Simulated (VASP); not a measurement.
These are PBE GGA, VASP's PBE PAW potentials (set 64) (plane waves; VASP) setup values.

VASP input:

File KPOINTS:
```
Automatic
0
G
  3 3 3
0 0 0
```

INCAR:
```
SYSTEM = ZnSnO3
PREC = Accurate; ENCUT = 400; LREAL = .FALSE.
LASPH = .TRUE.
EDIFF = 1E-6; NELM = 100; ALGO = Normal
LMAXMIX = 4
ISMEAR = -1; SIGMA = 0.02
GGA = PE
ISIF = 2
LWAVE = .FALSE.; LCHARG = .FALSE.
```

### POSCAR
```
ZnSnO3
5.6591230
  0.4727667167   0.2729520104   0.8378476665
 -0.4727667167   0.2729520104   0.8378476665
  0.0000000000  -0.5459040208   0.8378476665
Zn Sn O
2 2 6
Cart
 -0.0000000000   0.0000000000   0.7140221599
 -0.0000000000   0.0000000000   1.9707936596
  0.0000000000  -0.0000000000   0.0046249191
  0.0000000000   0.0000000000   1.2613964189
  0.3214624567  -0.0296480474   1.4349649415
 -0.1350552680   0.2932186972   1.4349649415
 -0.1864071887  -0.2635706498   1.4349649415
 -0.2863595280   0.0093813606   1.0160411082
  0.1513042600   0.2433039630   1.0160411082
  0.1350552680  -0.2526853236   1.0160411082
```

POTCAR, in this order: Zn Sn_d O (PBE.64 set). Program: vasp_std.

Task: What will the output report for the number of irreducible k-points (NKPTS), largest plane-wave count, number of space-group operations, FFT grid (NGX, NGY, NGZ)?

Result: 
```
Property                                      Result
--------------------------------------  ------------
number of irreducible k-points (NKPTS)             6
largest plane-wave count                        2146
number of space-group operations                   6
FFT grid (NGX, NGY, NGZ)                40 × 40 × 40
```

The structure comes from a computed database's ZnSnO3 entry; how it stands against other phases isn't given here. The cell was not relaxed at this level. The k-mesh is coarse (spacing up to 0.48 per Å, 2π included), so energies from this run may not be converged in it; the counts above are set by the input and carry no such error. The run is one of a series of settings (KPOINTS 3×3×3 Γ-centred mesh against the base run), some of them coarse on purpose.
